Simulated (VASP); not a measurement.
Energy against volume of Be2C (antifluorite). These are rev-vdW-DF2, VASP's PBE PAW potentials (set 64) (plane waves; VASP) values and carry that method's errors. Run with 520 eV cut-off, 9×9×9 Γ-centred mesh, Gaussian smearing of 0.050 eV, potentials Be C.

```tsv
V (Å³/atom)	E (eV/atom)
6.556	-5.29623
6.759	-5.30029
6.961	-5.29667
7.164	-5.28634
```

### Question
Fit these four points and predict the energy of the run at 6.353 Å³/atom.

### Answer
A cubic in V^(−2/3), the third-order Birch-Murnaghan form, passes through the four points with V0 = 6.76 Å³/atom and B0 = 202 GPa, and gives -5.2833 eV/atom there. The run gave -5.2834 eV/atom, -0.1 meV/atom from the fit; all five points give B0 = 202 GPa.

The compound is Be2C in the antifluorite structure. It was relaxed first.
